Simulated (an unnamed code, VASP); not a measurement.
# Cross-check of Al2Os (Al-Os-Al stack, (100) layers) between VASP and the unnamed code

Aim: how closely do two programs agree when they are given the same cell, functional and k mesh? Of the first pair: The structure shown is the start of the unnamed-code relaxation below; VASP solves that cell, so the two are compared at the walk's first step.

Method: plane waves, with VASP 6.6.1 beside it; LDA, in the unnamed code.

### Step 1. Starting point

The cell holds 3 atoms: 2 Al and 1 Os. Its edges and angles: a = 2.949 Å, b = 2.949 Å, c = 31.464 Å, α = 90.0°, β = 90.0°, γ = 90.0°. It derives from Al2Os. Vacuum lies along c.

### Step 2. The unnamed code: relaxation, LDA

The unnamed code runs on its default PAW (the set named soft_2) files.

The two programs are compared at the cell with which this relaxation starts, whose forces are those of its first step.

The input, input.yaml:

```yaml
crystal:
  lattice:
    - [2.9485162889, 0.0, 0.0]
    - [0.0, 2.9485162889, 0.0]
    - [0.0, 0.0, 31.4635181842]
  atoms:
    - { symbol: Al, position: [0.0, 0.0, 0.1910192407] }
    - { symbol: Os, position: [0.5, 0.5, 0.2356977359] }
    - { symbol: Al, position: [0.0, 0.0, 0.2803762312] }
  periodic: [true, true, false]
kpoints:
  mp_grid: { grid: [10, 10, 1] }
hamiltonian:
  xc: lda
scf:
  occupations: { method: gaussian, width: 0.1 }
output:
  forces: true
  stress: true
  eigenvalues: true
  write_density: true
  write_potential: true
  elf: true
  volumetric_format: npy
relax:
  adjacent_minimum: "off"
  f_tol: 0.005
  max_steps: 80
  cell: { stress_2d_tol: 0.02 }
```

Command:

```bash
$ dft run input.yaml --threads 8 --pin off --max-ram 16384MiB --backend cpu --events-out ev --progress --plain --runs-dir out
```

Numbers of over 12 decimals in the logs are rounded to 6 here.

The log of the run:

```text
Engine: dft, aarch64-unknown-linux-gnu
Pseudopotentials: kind: paw
Pseudopotential: Al, paw, valence charge 3, recommended cutoff 420 eV (normal), Al.paw
Pseudopotential: Os, paw, valence charge 16, recommended cutoff 420 eV (normal), Os.paw
Functional definition: SPW92
  exchange = slater_x
  correlation = pw_c
Crystal: 3 atoms, lattice volume = 273.536 Å³
Basis set: ecut = 420 eV, 5221 PW (Γ)
Bands: 15, of which v1, the nominal top of the filled ones, is band 11 counted from 1 (10 counted from 0)
Symmetry: 16 space group operations
Space group: P4/mmm (ITA 123), of the structure as read, at distance tolerance 6.5e-5 Å
k-points: 21 of 100
Non-local potential: Al, projectors of the file, l = 0: 2, l = 1: 2, l = 2: 1
Non-local potential: Os, projectors of the file, l = 0: 3, l = 1: 2, l = 2: 2, l = 3: 1
PAW form: soft (Blöchl's): semilocal exchange-correlation on the pseudo side does not see the compensation charge
PAW frozen core: Al, regenerated for the run's functional, and the local potential with it (the file was generated under x = pbe(κ = 0.804, μ = 0.219515), c = pbe(β = 0.066725))
PAW frozen core: Os, regenerated for the run's functional, and the local potential with it (the file was generated under x = pbe(κ = 0.804, μ = 0.219515), c = pbe(β = 0.066725))
PAW one-centre angular grid: Al, 110 points (default); XC on 64 Gauss nodes
PAW one-centre angular grid: Os, 590 points (default); XC on 64 Gauss nodes
Initial density: superposition of atomic densities (neutral atoms: chi_scale 0, normalization atom), corrected by the library's trained network
Initial wavefunctions: pseudopotential atomic-orbital guess
Functional: x = slater, c = lda
SCF iter   1: F=—  HF=-12143.648294 eV  |F-HF|=—  |Δ(HF+E_count)|=         —  Δρ=6.59e-3  dr2=1.88e-1  ethr=1.77e-3  ⟨swp⟩=13.1  Hψ=3103  notcnv=0
preconditioner: auto → LDOS  [metal: Δε(μ)=0.051 eV  Ē_g=6.339 eV  σ=0.100 eV  W_gap=0.28  n_scr=16 (ndim 8)  ℏωp=8.4 eV  f_vac=0.753  D(μ)=2.78/eV (n_scr^D=12)  β→1.0]
SCF iter   2: F=—  HF=-12143.638556 eV  |F-HF|=—  |Δ(HF+E_count)|=   9.74e-3  Δρ=4.67e-3  dr2=8.19e-2  ethr=8.54e-4  ⟨swp⟩=3.9  Hψ=968  notcnv=0  defer=4
SCF iter   3: F=—  HF=-12143.615412 eV  |F-HF|=—  |Δ(HF+E_count)|=   2.31e-2  Δρ=1.59e-3  dr2=1.97e-2  ethr=3.72e-4  ⟨swp⟩=3.0  Hψ=691  notcnv=0  defer=4
SCF iter   4: F=—  HF=-12143.613169 eV  |F-HF|=—  |Δ(HF+E_count)|=   2.24e-3  Δρ=8.21e-4  dr2=3.56e-3  ethr=8.95e-5  ⟨swp⟩=1.9  Hψ=451  notcnv=0  defer=4
SCF iter   5: F=—  HF=-12143.612906 eV  |F-HF|=—  |Δ(HF+E_count)|=   2.63e-4  Δρ=1.46e-4  dr2=4.15e-4  ethr=1.62e-5  ⟨swp⟩=3.3  Hψ=585  notcnv=0  defer=4
SCF iter   6: F=—  HF=-12143.612846 eV  |F-HF|=—  |Δ(HF+E_count)|=   6.02e-5  Δρ=6.38e-5  dr2=2.27e-5  ethr=1.89e-6  ⟨swp⟩=3.2  Hψ=580  notcnv=0  defer=4
SCF iter   7: F=—  HF=-12143.612859 eV  |F-HF|=—  |Δ(HF+E_count)|=   1.27e-5  Δρ=3.17e-5  dr2=4.48e-6  ethr=1.03e-7  ⟨swp⟩=3.2  Hψ=674  notcnv=0  defer=4
SCF iter   8: F=—  HF=-12143.612858 eV  |F-HF|=—  |Δ(HF+E_count)|=   5.86e-7  Δρ=1.26e-5  dr2=5.17e-7  ethr=2.04e-8  ⟨swp⟩=2.7  Hψ=514  notcnv=0  defer=4
SCF iter   9: F=—  HF=-12143.612859 eV  |F-HF|=—  |Δ(HF+E_count)|=   4.15e-7  Δρ=9.96e-6  dr2=1.63e-7  ethr=4.55e-10  ⟨swp⟩=22.7  Hψ=3944  notcnv=0
SCF iter  10: F=-12143.612858 eV  HF=-12143.612858 eV  |F-HF|=4.89e-9  |Δ(HF+E_count)|=   3.63e-8  Δρ=1.78e-6  dr2=1.26e-8  ethr=4.55e-10  ⟨swp⟩=13.9  Hψ=2757  notcnv=0
SCF 1 converged in 10 iterations: F = -12143.612858 eV  dr2 = 1.26e-8
  greatest PAW one-centre occupation: 1.000 electrons in one spin orbital (limit 2), on the Os atom at site 1 (counted from 0), in its partial waves of l = 0
relax step   1: F+E_penalty+E_count = -12143.61285849 eV  Δ(F+E_penalty+E_count) = +0.000e0 eV  max|allowed force component| = 3.047e-2 eV/Å  Δτ_max = 0.0000 Å  P = +0.119 N/m  Ω = 273.536 Å³  fix = [c, alpha, beta]  reactions: c +0.000 N/m  (10 SCF iters, dr2 threshold 1.00e-7 eV, accepted)
[...]
relax step   3: F+E_penalty+E_count = -12143.61293997 eV  Δ(F+E_penalty+E_count) = -4.509e-6 eV  max|allowed force component| = 4.459e-5 eV/Å  Δτ_max = 0.0001 Å  P = -0.001 N/m  Ω = 273.545 Å³  energy of the carried Pulay correction = -5.447e-7 eV  fix = [c, alpha, beta]  reactions: c -0.000 N/m  (6 SCF iters, dr2 threshold 7.67e-10 eV, accepted)
[...]
relax step   4: F+E_penalty+E_count = -12143.61293997 eV  Δ(F+E_penalty+E_count) = -6.912e-11 eV  max|allowed force component| = 4.219e-5 eV/Å  Δτ_max = 0.0000 Å  P = -0.001 N/m  Ω = 273.545 Å³  fix = [c, alpha, beta]  reactions: c -0.000 N/m  stress off target by 1.34e-3 N/m on what of the cell is left free  SCF on the basis re-selected at this cell (its energy is not comparable with the rows above)  (7 SCF iters)
basis re-selected at this cell: Δ(F+E_penalty+E_count) = -6.912e-11 eV, ΔP = -0.000 N/m vs the last step (what re-selecting the basis moved, of the pressure what is left beyond the Pulay correction that the steps carried, after the strain that the cell walked since its last selection, with what the two solves' SCF thresholds leave and, on support functions, any second-order correction that the steps lacked; it is no  [...]
WARN: The output density's exchange-correlation potential varies sharply where the density is thin. Do not read a vacuum level from v_tot or v_xc, or from such a field of the output density. On a cell that repeats whose density bears no net charge and no dipole along the vacuum's axis use v_es (v_loc + v_h of the components); under efield.dipole_correction with no amplitude use v_es + v_field, which holds any externa [...]
SCF converged after 7 iterations
Free energy (F): -12143.612940 eV
Harris-Foulkes:  -12143.612940 eV  (|F-HF|=3.82e-11)
Internal energy: -12143.597512 eV  (E = F + TS)
E sigma→0 (E₀):  -12143.605226 eV
Entropy (-TS):   -0.015428 eV (-5.143 meV/atom)
Fermi energy:    -3.994291 eV
--- Per-component energies (eV) ---
  E_band       = -583.915817
  E_kinetic    = 615.962000
  E_local      = -35867.992846  (includes V_loc(G=0)·N_el)
  E_nonlocal   = 27.349124
  E_hartree    = 17604.926576
  E_xc         = -344.684119
  E_vxc        = -343.653846  (∫ρ·V_xc dr)
  E_paw        = -9635.400336  (= ΣΔE_a)
  E_vpaw       = -225.433317  (= ΣTr[D̂ρ^β])
  E_aug_tail   = -0.000084  (compensation charges beyond the density's cutoff)
  E_ewald      = 15455.768005
  E_core_change = 0.474167  (= ΣΔE_core)
  E_smearing   = -0.015428  (= −TS)
  E_closure    = 0.000000  (closes the sum)
  Σ components = -12143.612940   (vs F -12143.612940, Δ=0.00e0)
--- Forces (eV/Å), atoms counted from 1 ---
  atom   1  Al     0.00000000    -0.00000000     0.00004219
  atom   2  Os     0.00000000     0.00000000     0.00000000
  atom   3  Al    -0.00000000     0.00000000    -0.00004219
  max |Σ_I F_I| component: 2.65e-23 eV/Å
--- 2D stress c σ (N/m, compression-positive) ---
       -0.001339      -0.000000      -0.000000
       -0.000000      -0.001339      -0.000000
       -0.000000      -0.000000      -0.000000
  P = ½ c Tr σ = -0.0013 N/m
--- Band table (eV; the first three rows and the last of 21) ---
  k-point 0: bands = [... 7 lower, -8.7065, -5.3480, -5.3480, -4.2568, -3.9235, -3.3881, -0.4112, -0.1655]
  k-point 1: bands = [... 7 lower, -8.5966, -5.6919, -5.3022, -4.2676, -4.1940, -3.0919, -0.2740, 0.0077]
  k-point 2: bands = [... 7 lower, -8.2731, -6.2640, -5.1787, -5.0036, -4.0762, -2.6036, -0.7632, 0.2369]
  k-point 20: bands = [... 7 lower, -6.0670, -5.5297, -5.5297, -2.9461, -2.0813, -1.5332, -0.6523, 0.1906]
--- Relaxed structure (3 steps of the walk, 3 accepted, 1 SCFs on fresh bases) ---
  F+E_penalty+E_count = -12143.61293997 eV   max|allowed force component| = 4.219e-5 eV/Å   (the final SCF, on the basis selected at the relaxed cell)
  cell:  # Å, volume = 273.5447 Å³
    - [2.948563, 0.0, 0]
    - [0.0, 2.948563, 0]
    - [0, 0, 31.4635181842]
  atoms:
    - { symbol: Al, position: [0, 0, 0.190935] }
    - { symbol: Os, position: [0.500000, 0.500000, 0.235698] }
    - { symbol: Al, position: [0, 0, 0.280461] }
```

The job ended after 3.7 s (8 threads of Arm Neoverse V2, shared host; peak memory 0.67 GiB).

### Step 3. VASP: single point, LDA, start cell, pair 1

The same cell, functional (in two slightly different forms), mesh and smearing now go to VASP, with its own data sets.

Lines of VASP's logs that name or quote its potential files are left out.

The input, INCAR:

```
SYSTEM = Al2Os
PREC = Accurate
ENCUT = 520
EDIFF = 1E-06
NELM = 120
ISMEAR = 0
SIGMA = 0.1
LREAL = .FALSE.
ALGO = Normal
GGA = CA
NBANDS = 13
LASPH = .TRUE.
LORBIT = 11
LWAVE = .FALSE.
LCHARG = .FALSE.
ISIF = 2
LDIPOL = .TRUE.
IDIPOL = 3
DIPOL = 0.5 0.5 0.236
LVHAR = .TRUE.
GGA_COMPAT = .FALSE.
NELMDL = -8
KPAR = 2
```

The input, POSCAR:

```
Al2Os
1.0
    2.9485160000      0.0000000000      0.0000000000
    0.0000000000      2.9485160000      0.0000000000
    0.0000000000      0.0000000000     31.4635180000
Al Os
2 1
Direct
    0.0000000000      0.0000000000      0.1910192306
    0.0000000000      0.0000000000      0.2803762440
    0.5000000000      0.5000000000      0.2356977373
```

The input, KPOINTS:

```
Automatic mesh
0
Gamma
10 10 1
0 0 0
```

The projector-augmented-wave data sets are Al and Os (LDA family, release 64).

Command:

```bash
$ mpirun -np 2 vasp_std
```

The log of the run:

```text
[banner, memory and clock lines left out]
running    2 mpi-ranks, on    1 nodes
 distrk:  each k-point on    1 cores,    2 groups
 distr:  one band on    1 cores,    1 groups

 POSCAR found type information on POSCAR AlOs
 POSCAR found :  2 types and       3 ions
 LDA part: xc-table for (Slater(with rela. corr.)+CA(PZ))
 , standard interpolation
 POSCAR, INCAR and KPOINTS ok, starting setup
 FFT: planning ... GRIDC
 FFT: planning ... GRID_SOFT
 FFT: planning ... GRID
 WAVECAR not read
 entering main loop
       N       E                     dE             d eps       ncg     rms          rms(c)
DAV:   1     0.856958938040E+02    0.85696E+02   -0.41585E+03   546   0.732E+02
DAV:   2    -0.117044714514E+02   -0.97400E+02   -0.89252E+02   951   0.143E+02
DAV:   3    -0.220823296073E+02   -0.10378E+02   -0.98731E+01   702   0.543E+01
DAV:   4    -0.224085857725E+02   -0.32626E+00   -0.32456E+00   727   0.129E+01
DAV:   5    -0.224173326608E+02   -0.87469E-02   -0.87439E-02   764   0.190E+00
DAV:   6    -0.224178074979E+02   -0.47484E-03   -0.47483E-03   924   0.380E-01
DAV:   7    -0.224178128010E+02   -0.53032E-05   -0.53030E-05   860   0.285E-02
DAV:   8    -0.224178130995E+02   -0.29847E-06   -0.29866E-06   768   0.507E-03    0.219E+01
DAV:   9    -0.208672551538E+02    0.15506E+01   -0.14021E+00   651   0.605E+00    0.125E+01
DAV:  10    -0.204747756319E+02    0.39248E+00   -0.17585E+00   681   0.854E+00    0.345E+00
DAV:  11    -0.204558072726E+02    0.18968E-01   -0.16490E-01   684   0.249E+00    0.430E-01
DAV:  12    -0.204513858554E+02    0.44214E-02   -0.11136E-02   735   0.601E-01    0.242E-01
DAV:  13    -0.204492456098E+02    0.21402E-02   -0.20143E-03   664   0.235E-01    0.869E-02
DAV:  14    -0.204493507184E+02   -0.10511E-03   -0.46505E-04   699   0.130E-01    0.501E-02
[...]
DAV:  18    -0.204510557123E+02   -0.14702E-03   -0.10994E-05   730   0.150E-02    0.483E-03
DAV:  19    -0.204512310274E+02   -0.17532E-03   -0.11166E-05   646   0.112E-02    0.406E-03
DAV:  20    -0.204513109859E+02   -0.79959E-04   -0.86076E-06   623   0.807E-03    0.123E-03
DAV:  21    -0.204513381464E+02   -0.27161E-04   -0.15636E-06   587   0.307E-03    0.905E-04
DAV:  22    -0.204513430123E+02   -0.48659E-05   -0.61876E-08   501   0.916E-04    0.226E-04
DAV:  23    -0.204513474076E+02   -0.43953E-05   -0.18830E-07   453   0.892E-04    0.344E-04
DAV:  24    -0.204513485888E+02   -0.11812E-05   -0.22905E-08   458   0.551E-04    0.153E-04
DAV:  25    -0.204513492303E+02   -0.64144E-06   -0.10110E-08   438   0.283E-04
   1 F= -.20451349E+02 E0= -.20443502E+02  d E =-.156951E-01
```

[end of part 1 of 2]

[Lines on the potential files, build, host, timing and source positions are cut from VASP's logs without a mark.]

[Logs are printed without paths, hosts, clocks, repeated set-up lines and the standing remarks that a program may print on its own settings, such as how far it seeks lower states.]

[Hosts, paths, dates, database ids (printed as entryN), source tags and the programs' standing remarks are cut or masked in the printed files.]

[VASP runs that did not converge can be left out without a line of their own.]
